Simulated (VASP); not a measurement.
Computed with PBE GGA, VASP's PBE PAW potentials (set 64) (plane waves; VASP 6.6.1).

VASP input:

**INCAR**
```
SYSTEM = SnSi63
PREC = Normal; ENCUT = 400; LREAL = Auto
LASPH = .TRUE.; ISYM = 0; NELECT = 254.0
EDIFF = 1E-5; NELM = 100; NELMIN = 4
ALGO = Fast; LMAXMIX = 4
ISMEAR = 0; SIGMA = 0.05
GGA = PE
IBRION = 2; NSW = 60; ISIF = 2
EDIFFG = -0.03
LWAVE = .FALSE.; LCHARG = .FALSE.
```

### KPOINTS
```
Automatic mesh
0
Gamma
1 1 1
0 0 0
```

### POSCAR
```
SnSi63
1
   10.9370747000     0.0000000000     0.0000000000
    0.0000000000    10.9370747000     0.0000000000
   -0.0000000000    -0.0000000000    10.9370747000
Si Sn
63 1
Direct
  0.5000000000   0.0000000000   0.0000000000
  0.6250000000   0.1250000000   0.1250000000
  0.7500000000   0.2500000000   0.0000000000
  0.8750000000   0.3750000000   0.1250000000
  0.7500000000   0.0000000000   0.2500000000
  0.8750000000   0.1250000000   0.3750000000
  0.0000000000   0.0000000000   0.0000000000
  0.1250000000   0.1250000000   0.1250000000
  0.2500000000   0.2500000000   0.0000000000
  0.3750000000   0.3750000000   0.1250000000
  0.5000000000   0.5000000000   0.0000000000
  0.6250000000   0.6250000000   0.1250000000
  0.7500000000   0.7500000000   0.0000000000
  0.8750000000   0.8750000000   0.1250000000
  0.2500000000   0.0000000000   0.2500000000
  0.3750000000   0.1250000000   0.3750000000
  0.5000000000   0.2500000000   0.2500000000
  0.6254290000   0.3793020000   0.3786580000
  0.7500000000   0.5000000000   0.2500000000
  0.8750000000   0.6250000000   0.3750000000
  0.5000000000   0.0000000000   0.5000000000
  0.6250000000   0.1250000000   0.6250000000
  0.7500000000   0.2500000000   0.5000000000
  0.8750000000   0.3750000000   0.6250000000
  0.7500000000   0.0000000000   0.7500000000
  0.8750000000   0.1250000000   0.8750000000
  0.0000000000   0.5000000000   0.0000000000
  0.1250000000   0.6250000000   0.1250000000
  0.2500000000   0.7500000000   0.0000000000
  0.3750000000   0.8750000000   0.1250000000
  0.0000000000   0.2500000000   0.2500000000
  0.1250000000   0.3750000000   0.3750000000
  0.2500000000   0.5000000000   0.2500000000
  0.3759740000   0.6267570000   0.3753710000
  0.5000000000   0.7500000000   0.2500000000
  0.6250000000   0.8750000000   0.3750000000
  0.0000000000   0.0000000000   0.5000000000
  0.1250000000   0.1250000000   0.6250000000
  0.2500000000   0.2500000000   0.5000000000
  0.3761170000   0.3793120000   0.6265250000
  0.6228090000   0.6212300000   0.6266010000
  0.7500000000   0.7500000000   0.5000000000
  0.8750000000   0.8750000000   0.6250000000
  0.2500000000   0.0000000000   0.7500000000
  0.3750000000   0.1250000000   0.8750000000
  0.5000000000   0.2500000000   0.7500000000
  0.6250000000   0.3750000000   0.8750000000
  0.7500000000   0.5000000000   0.7500000000
  0.8750000000   0.6250000000   0.8750000000
  0.0000000000   0.7500000000   0.2500000000
  0.1250000000   0.8750000000   0.3750000000
  0.0000000000   0.5000000000   0.5000000000
  0.1250000000   0.6250000000   0.6250000000
  0.2500000000   0.7500000000   0.5000000000
  0.3750000000   0.8750000000   0.6250000000
  0.0000000000   0.2500000000   0.7500000000
  0.1250000000   0.3750000000   0.8750000000
  0.2500000000   0.5000000000   0.7500000000
  0.3750000000   0.6250000000   0.8750000000
  0.5000000000   0.7500000000   0.7500000000
  0.6250000000   0.8750000000   0.8750000000
  0.0000000000   0.7500000000   0.7500000000
  0.1250000000   0.8750000000   0.8750000000
  0.4995110000   0.4974630000   0.5035510000
```

POTCAR, in this order: Si Sn (PBE.64 set). Program: vasp_gam.

What VASP printed:

### OSZICAR
```
...
RMM:  12    -0.348429468177E+03   -0.33818E-03   -0.21783E-03   326   0.104E-01    0.447E-01
RMM:  13    -0.348429605165E+03   -0.13699E-03   -0.41455E-04   333   0.459E-02    0.385E-01
RMM:  14    -0.348429709086E+03   -0.10392E-03   -0.10035E-04   301   0.224E-02    0.223E-01
RMM:  15    -0.348429773380E+03   -0.64293E-04   -0.67667E-05   295   0.183E-02    0.623E-02
RMM:  16    -0.348429772151E+03    0.12287E-05   -0.14592E-05   197   0.806E-03
   1 F= -.34842977E+03 E0= -.34839222E+03  d E =-.348430E+03
       N       E                     dE             d eps       ncg     rms          rms(c)
DAV:   1    -0.349383410055E+03   -0.95364E+00   -0.26480E+01   344   0.900E+00    0.263E+00
RMM:   2    -0.349513061693E+03   -0.12965E+00   -0.15562E+00   320   0.247E+00    0.965E-01
RMM:   3    -0.349527247240E+03   -0.14186E-01   -0.26787E-01   328   0.111E+00    0.512E-01
RMM:   4    -0.349528106228E+03   -0.85899E-03   -0.45485E-02   340   0.487E-01    0.294E-01
RMM:   5    -0.349528811414E+03   -0.70519E-03   -0.87374E-03   349   0.205E-01    0.116E-01
RMM:   6    -0.349528951177E+03   -0.13976E-03   -0.19745E-03   346   0.931E-02    0.303E-02
RMM:   7    -0.349528990667E+03   -0.39490E-04   -0.41234E-04   342   0.418E-02    0.135E-02
RMM:   8    -0.349528997756E+03   -0.70892E-05   -0.73265E-05   252   0.178E-02
   2 F= -.34952900E+03 E0= -.34949277E+03  d E =-.109923E+01
       N       E                     dE             d eps       ncg     rms          rms(c)
DAV:   1    -0.349535140480E+03   -0.61498E-02   -0.27665E-01   368   0.885E-01    0.231E-01
RMM:   2    -0.349536317878E+03   -0.11774E-02   -0.13951E-02   320   0.245E-01    0.922E-02
RMM:   3    -0.349536462271E+03   -0.14439E-03   -0.24726E-03   327   0.110E-01    0.400E-02
RMM:   4    -0.349536482802E+03   -0.20531E-04   -0.43924E-04   335   0.486E-02    0.200E-02
RMM:   5    -0.349536486833E+03   -0.40308E-05   -0.71810E-05   275   0.201E-02
   3 F= -.34953649E+03 E0= -.34950045E+03  d E =-.110671E+01
       N       E                     dE             d eps       ncg     rms          rms(c)
DAV:   1    -0.349635399300E+03   -0.98916E-01   -0.22573E+00   352   0.276E+00    0.770E-01
RMM:   2    -0.349646909419E+03   -0.11510E-01   -0.13838E-01   320   0.787E-01    0.299E-01
RMM:   3    -0.349648803941E+03   -0.18945E-02   -0.26281E-02   329   0.361E-01    0.137E-01
RMM:   4    -0.349648940922E+03   -0.13698E-03   -0.38538E-03   333   0.156E-01    0.649E-02
RMM:   5    -0.349649007762E+03   -0.66840E-04   -0.80526E-04   345   0.681E-02    0.270E-02
RMM:   6    -0.349649020602E+03   -0.12840E-04   -0.18780E-04   326   0.306E-02    0.106E-02
RMM:   7    -0.349649023719E+03   -0.31164E-05   -0.32975E-05   230   0.135E-02
   4 F= -.34964902E+03 E0= -.34961518E+03  d E =-.112537E+00
       N       E                     dE             d eps       ncg     rms          rms(c)
DAV:   1    -0.349655613803E+03   -0.65932E-02   -0.29319E-01   360   0.990E-01    0.271E-01
RMM:   2    -0.349657109609E+03   -0.14958E-02   -0.17625E-02   320   0.282E-01    0.105E-01
RMM:   3    -0.349657362140E+03   -0.25253E-03   -0.33758E-03   329   0.130E-01    0.487E-02
RMM:   4    -0.349657380453E+03   -0.18313E-04   -0.50336E-04   336   0.565E-02    0.223E-02
RMM:   5    -0.349657389040E+03   -0.85872E-05   -0.10520E-04   310   0.243E-02    0.872E-03
RMM:   6    -0.349657390359E+03   -0.13195E-05   -0.22076E-05   211   0.111E-02
   5 F= -.34965739E+03 E0= -.34962443E+03  d E =-.120904E+00
       N       E                     dE             d eps       ncg     rms          rms(c)
DAV:   1    -0.349681668790E+03   -0.24280E-01   -0.49741E-01   344   0.134E+00    0.439E-01
RMM:   2    -0.349682597329E+03   -0.92854E-03   -0.28976E-02   320   0.382E-01    0.162E-01
RMM:   3    -0.349682786021E+03   -0.18869E-03   -0.52812E-03   325   0.176E-01    0.640E-02
RMM:   4    -0.349682841439E+03   -0.55418E-04   -0.89057E-04   332   0.781E-02    0.347E-02
RMM:   5    -0.349682858844E+03   -0.17405E-04   -0.21898E-04   348   0.371E-02    0.166E-02
RMM:   6    -0.349682861440E+03   -0.25956E-05   -0.42195E-05   244   0.154E-02
   6 F= -.34968286E+03 E0= -.34965490E+03  d E =-.254711E-01
       N       E                     dE             d eps       ncg     rms          rms(c)
DAV:   1    -0.349687788410E+03   -0.49296E-02   -0.26184E-01   360   0.972E-01    0.306E-01
RMM:   2    -0.349688505475E+03   -0.71707E-03   -0.15116E-02   320   0.277E-01    0.116E-01
RMM:   3    -0.349688612674E+03   -0.10720E-03   -0.27474E-03   326   0.128E-01    0.463E-02
RMM:   4    -0.349688643487E+03   -0.30813E-04   -0.47295E-04   336   0.566E-02    0.251E-02
RMM:   5    -0.349688651955E+03   -0.84680E-05   -0.10715E-04   322   0.261E-02    0.101E-02
RMM:   6    -0.349688653403E+03   -0.14485E-05   -0.21085E-05   206   0.115E-02
   7 F= -.34968865E+03 E0= -.34966487E+03  d E =-.312630E-01
       N       E                     dE             d eps       ncg     rms          rms(c)
DAV:   1    -0.349699941398E+03   -0.11289E-01   -0.26242E-01   344   0.965E-01    0.359E-01
RMM:   2    -0.349699083369E+03    0.85803E-03   -0.13279E-02   320   0.262E-01    0.157E-01
RMM:   3    -0.349698754370E+03    0.32900E-03   -0.32463E-03   321   0.126E-01    0.406E-02
RMM:   4    -0.349698793001E+03   -0.38631E-04   -0.51713E-04   338   0.545E-02    0.298E-02
RMM:   5    -0.349698798181E+03   -0.51799E-05   -0.10323E-04   319   0.260E-02    0.128E-02
RMM:   6    -0.349698799411E+03   -0.12305E-05   -0.26592E-05   206   0.123E-02
   8 F= -.34969880E+03 E0= -.34968483E+03  d E =-.101460E-01
       N       E                     dE             d eps       ncg     rms          rms(c)
DAV:   1    -0.349700964423E+03   -0.21662E-02   -0.11897E-01   360   0.652E-01    0.204E-01
RMM:   2    -0.349701176915E+03   -0.21249E-03   -0.61301E-03   320   0.177E-01    0.902E-02
RMM:   3    -0.349701118171E+03    0.58745E-04   -0.11732E-03   324   0.823E-02    0.292E-02
RMM:   4    -0.349701133240E+03   -0.15070E-04   -0.20667E-04   336   0.362E-02    0.188E-02
RMM:   5    -0.349701135658E+03   -0.24177E-05   -0.39678E-05   240   0.160E-02
   9 F= -.34970114E+03 E0= -.34969313E+03  d E =-.124823E-01
       N       E                     dE             d eps       ncg     rms          rms(c)
DAV:   1    -0.349704201373E+03   -0.30681E-02   -0.18288E-01   336   0.770E-01    0.233E-01
RMM:   2    -0.349704507522E+03   -0.30615E-03   -0.78719E-03   320   0.200E-01    0.109E-01
RMM:   3    -0.349704387508E+03    0.12001E-03   -0.14386E-03   324   0.928E-02    0.317E-02
RMM:   4    -0.349704404987E+03   -0.17479E-04   -0.24579E-04   338   0.404E-02    0.207E-02
RMM:   5    -0.349704409039E+03   -0.40515E-05   -0.46646E-05   251   0.171E-02
  10 F= -.34970441E+03 E0= -.34970082E+03  d E =-.327338E-02
       N       E                     dE             d eps       ncg     rms          rms(c)
DAV:   1    -0.349704455741E+03   -0.50754E-04   -0.19777E-03   368   0.816E-02    0.245E-02
RMM:   2    -0.349704460757E+03   -0.50155E-05   -0.86570E-05   315   0.206E-02    0.110E-02
RMM:   3    -0.349704459754E+03    0.10025E-05   -0.12936E-05   179   0.904E-03    0.294E-03
RMM:   4    -0.349704459834E+03   -0.80108E-07   -0.17690E-06   177   0.352E-03
  11 F= -.34970446E+03 E0= -.34970051E+03  d E =-.332418E-02
       N       E                     dE             d eps       ncg     rms          rms(c)
DAV:   1    -0.349705560071E+03   -0.11003E-02   -0.39159E-02   344   0.367E-01    0.108E-01
RMM:   2    -0.349705704026E+03   -0.14396E-03   -0.19579E-03   320   0.992E-02    0.450E-02
RMM:   3    -0.349705708269E+03   -0.42431E-05   -0.32455E-04   324   0.455E-02    0.166E-02
RMM:   4    -0.349705712270E+03   -0.40014E-05   -0.60456E-05   293   0.203E-02
  12 F= -.34970571E+03 E0= -.34970044E+03  d E =-.125244E-02
```

### OUTCAR
```
------------------------ aborting loop because EDIFF is reached ----------------------------------------
  FORCE on cell =-STRESS in cart. coord.  units (eV):
  Direction    XX          YY          ZZ          XY          YZ          ZX
  --------------------------------------------------------------------------------------
  Total       -6.2520374     -6.2915312     -6.2894195     -5.4325330     -5.5472618     -5.4949277
  in kB       -7.6564705     -7.7048361     -7.7022500     -6.6528759     -6.7933769     -6.7292867
  external PRESSURE =      -7.6878522 kB  Pullay stress =       0.0000000 kB
  volume of cell :     1308.29
      direct lattice vectors                 reciprocal lattice vectors
    10.937074700  0.000000000  0.000000000     0.091432127  0.000000000  0.000000000
     0.000000000 10.937074700  0.000000000     0.000000000  0.091432127  0.000000000
     0.000000000  0.000000000 10.937074700     0.000000000  0.000000000  0.091432127
 POSITION                                       TOTAL-FORCE (eV/Angst)
 -----------------------------------------------------------------------------------
      5.45855     10.93091     10.93335         0.002517      0.004911     -0.003234
      6.84854      1.36079      1.36376        -0.002451      0.007213      0.008433
      8.19878      2.72635     10.93108         0.000421      0.001777     -0.010220
      9.59131      4.10460      1.36194        -0.003881      0.005014      0.000466
      8.19900     10.92841      2.72970         0.000201     -0.005887     -0.004353
      9.59287      1.35938      4.10519        -0.000320     -0.000538      0.009526
     10.93091     10.93106     10.93147         0.003222      0.002893     -0.004037
      1.37484      1.37516      1.37493         0.004742      0.001502      0.005236
      2.72772      2.72787     10.93456        -0.000383      0.000652     -0.003767
      4.10969      4.10882      1.37177        -0.001760      0.004076      0.001854
      5.46374      5.46356     10.93232         0.001158      0.000361     -0.002668
      6.84029      6.84065      1.37113        -0.000196     -0.002135      0.007785
      8.19733      8.19751     10.93405        -0.000771     -0.001236     -0.004188
      9.57642      9.57682      1.37377        -0.001578      0.002606      0.007369
      2.72775     10.93534      2.72923        -0.002279     -0.001337     -0.001553
      4.10969      1.37265      4.10925        -0.001573     -0.001142      0.008405
      5.45990      2.70131      2.70147         0.000221      0.005224      0.005960
      6.94965      4.01100      4.01128        -0.005489     -0.000646      0.004523
      8.22664      5.46260      2.69775        -0.008606     -0.004252      0.001144
      9.57949      6.83948      4.10819        -0.007219     -0.007052      0.005338
      5.46358     10.93204      5.46371         0.000516      0.000758     -0.002064
      6.83928      1.37278      6.83928        -0.003285      0.009186      0.004728
      8.22807      2.69668      5.46144        -0.005624      0.003731     -0.002733
      9.58094      4.10634      6.83940        -0.009022      0.001832     -0.001239
      8.19526     10.93501      8.19704         0.004331     -0.002501     -0.003742
      9.57611      1.37333      9.57670        -0.001708      0.000508      0.007509
     10.92891      5.45915     10.93418         0.003158      0.001228     -0.003049
      1.36040      6.84883      1.36318         0.008731      0.002535      0.007543
      2.72664      8.20010     10.93136         0.002660     -0.000977     -0.006617
      4.10459      9.59393      1.36155        -0.001894     -0.005347      0.001846
     10.93361      2.72736      2.72795         0.000109      0.001620      0.002400
      1.37136      4.10919      4.10851        -0.000868      0.000254      0.005541
      2.70013      5.45907      2.69996         0.006383     -0.000369      0.006371
      4.00844      6.95034      4.00893         0.002509      0.004077      0.007668
      5.46184      8.22764      2.69625        -0.007418     -0.006858      0.005227
      6.83903      9.57869      4.10836        -0.005836     -0.004023      0.002456
     10.92889     10.93014      5.45980         0.003713      0.004419      0.006746
      1.36069      1.36063      6.84865         0.007026      0.007740      0.006136
      2.69847      2.69960      5.45908         0.010893      0.009737      0.003706
      4.00276      4.00762      6.95583         0.010921      0.000766     -0.008868
      6.95346      6.95266      6.95941        -0.002017      0.000429     -0.006282
      8.22084      8.22054      5.46096        -0.001300      0.001475     -0.002812
      9.59024      9.59238      6.84983        -0.000795     -0.005175     -0.000699
      2.72773     10.92875      8.19929         0.000126     -0.002737     -0.001855
      4.10486      1.35837      9.59453         0.002262     -0.001636     -0.001316
      5.46020      2.69512      8.22963        -0.002656      0.006096     -0.009768
      6.83948      4.10517      9.58161        -0.008868      0.001785     -0.005909
      8.22493      5.45653      8.22620        -0.006037     -0.003100     -0.008970
      9.59328      6.84942      9.59342        -0.004610     -0.001362      0.000150
     10.92832      8.19992      2.72946        -0.002321     -0.001908     -0.003243
      1.35869      9.59439      4.10563        -0.001380     -0.002275      0.006426
     10.93194      5.46352      5.46387         0.001165      0.001922     -0.002483
      1.37077      6.84135      6.83976         0.008384     -0.002048      0.003056
      2.69541      8.22920      5.46135         0.006848     -0.009497     -0.004586
      4.10753      9.58014      6.83925        -0.001479     -0.007169     -0.002360
     10.92897      2.72736      8.20000        -0.002471     -0.000716     -0.003441
      1.35668      4.10512      9.59616         0.003025      0.006944     -0.006324
      2.69202      5.46343      8.23178         0.008723     -0.007199     -0.008328
      4.10599      6.84059      9.58274        -0.001548     -0.009940     -0.007298
      5.45779      8.22500      8.22657        -0.004522     -0.007183     -0.009032
      6.84962      9.59436      9.59421        -0.006999     -0.007917     -0.002600
     10.93307      8.19748      8.19700        -0.001061     -0.000267     -0.001212
      1.37333      9.57655      9.57637        -0.002190      0.001383      0.006086
      5.45568      5.45902      5.46543         0.018450      0.009773      0.001218
 -----------------------------------------------------------------------------------
    total drift:                                0.074605      0.062020      0.084595
  FREE ENERGIE OF THE ION-ELECTRON SYSTEM (eV)
  ---------------------------------------------------
  free  energy   TOTEN  =      -349.7057122705 eV

  energy  without entropy=     -349.6951671545  energy(sigma->0) =     -349.70043971

 reached required accuracy - stopping structural energy minimisation
```
(Selected blocks of OUTCAR.)

File CONTCAR:
```
SnSi63
   1.00000000000000
    10.9370747000000001    0.0000000000000000    0.0000000000000000
     0.0000000000000000   10.9370747000000001    0.0000000000000000
     0.0000000000000000    0.0000000000000000   10.9370747000000001
  Si              Sn
    63     1
Direct
     0.4990864437383289    0.9994366815868366    0.9996598469967060
     0.6261768292702370    0.1244197188900631    0.1246918213686011
     0.7496316589818467    0.2492764052803045    0.9994516127877799
     0.8769535713077612    0.3752922909079903    0.1245247366000033
     0.7496520136353115    0.9992075290433949    0.2495822208243752
     0.8770964913384151    0.1242912874450133    0.3753465697407780
     0.9994365661201198    0.9994500028731804    0.9994875101506920
     0.1257043557846305    0.1257334805329143    0.1257126062196177
     0.2494008743739081    0.2494149367982608    0.9997699494837760
     0.3757579856876520    0.3756779794848030    0.1254238178895120
     0.4995610210260990    0.4995446893840305    0.9995657134451749
     0.6254223623634855    0.6254552076429620    0.1253656202763944
     0.7494990189012712    0.7495155142782125    0.9997235219166843
     0.8755923357407478    0.8756285912508206    0.1256070833912790
     0.2494040215378464    0.9998416975803734    0.2495395422430221
     0.3757580866992855    0.1255044518247766    0.3757170715835584
     0.4992099906146436    0.2469865144933729    0.2470015612878658
     0.6354214528782526    0.3667340078409098    0.3667598706949294
     0.7521790480402784    0.4994573053131895    0.2466607931865245
     0.8758729574117268    0.6253486048436103    0.3756204148336495
     0.4995463111737350    0.9995392391817554    0.4995583283123430
     0.6253303395175013    0.1255165015541000    0.6253299156226969
     0.7523096645301297    0.2465634751919036    0.4993508753522805
     0.8760057358881999    0.3754512576279669    0.6253407694565524
     0.7493101328082965    0.9998114398088794    0.7494725720583810
     0.8755644421323248    0.1255663847728420    0.8756179862325836
     0.9992537516463060    0.4991418495800850    0.9997352712363468
     0.1243845958142995    0.6262033457620958    0.1246383365315503
     0.2493020873586885    0.7497530370004684    0.9994771696519389
     0.3752916774004937    0.8771938039892205    0.1244894141901491
     0.9996836544891373    0.2493683275665450    0.2494218599150898
     0.1253866389783845    0.3757121601803536    0.3756497462475476
     0.2468782103335847    0.4991341460935172    0.2468629115720345
     0.3665001472821688    0.6354845707153924    0.3665445885708696
     0.4993878425270642    0.7522706203057568    0.2465235992965266
     0.6253070657585440    0.8758003052179999    0.3756356569365020
     0.9992516703608725    0.9993656838481378    0.4992007222032550
     0.1244108945810212    0.1244056307782500    0.6261870652430179
     0.2467266024166379    0.2468298697796424    0.4991348941079445
     0.3659811987804736    0.3664256727005925    0.6359863999545049
     0.6357691961716209    0.6356969145920783    0.6363140284494315
     0.7516485920019117    0.7516212575625976    0.4993070951094451
     0.8768560261804221    0.8770519089314147    0.6262941901665044
     0.2494019308854680    0.9992390193569132    0.7496781295679719
     0.3753160413865144    0.1241989935389461    0.8772482993617621
     0.4992375930971009    0.2464202971699889    0.7524525813761032
     0.6253481261932388    0.3753446905757602    0.8760671441257573
     0.7520227458210218    0.4989019542720716    0.7521391049492826
     0.8771335910569086    0.6262572140142402    0.8771469333503307
     0.9991991178827304    0.7497358977734749    0.2495599881149805
     0.1242283371496835    0.8772357564252159    0.3753861300920642
     0.9995305493438784    0.4995413764667404    0.4995735453465387
     0.1253321106407372    0.6255190398642383    0.6253738785724517
     0.2464471325234434    0.7524128428266069    0.4993424009597896
     0.3755600902998617    0.8759323531899583    0.6253275159166191
     0.9992591443433132    0.2493684020399587    0.7497437427981204
     0.1240440255182126    0.3753395771677842    0.8773975992909537
     0.2461373619725153    0.4995331799278669    0.7526487343160893
     0.3754196225501029    0.6254493105204272    0.8761699076338569
     0.4990177899067676    0.7520288633274043    0.7521730137894055
     0.6262755741825664    0.8772328204093292    0.8772193093291945
     0.9996340113875157    0.7495133679929131    0.7494693267580815
     0.1255668550225798    0.8756045999964508    0.8755878263846408
     0.4988246852521661    0.4991301431070956    0.4997156066275917
```

The cell is charged, with a uniform compensating background. The supercell is sampled at Γ alone, which is coarse: total energies, pressure and levels can be off, energies of defects by several tenths of an eV.

The cell is a supercell with a defect, built from Si (diamond): Sn_Si, charge +2. Tin has as many valence electrons as silicon, so this charge puts two holes at the top of the host's valence band and not in a deep level of the defect. With Γ alone they sit almost wholly in one state, so the relaxed shape and the shear stress needn't hold for a dilute defect. The run is not spin-polarised, so no state with unpaired spins was tried.
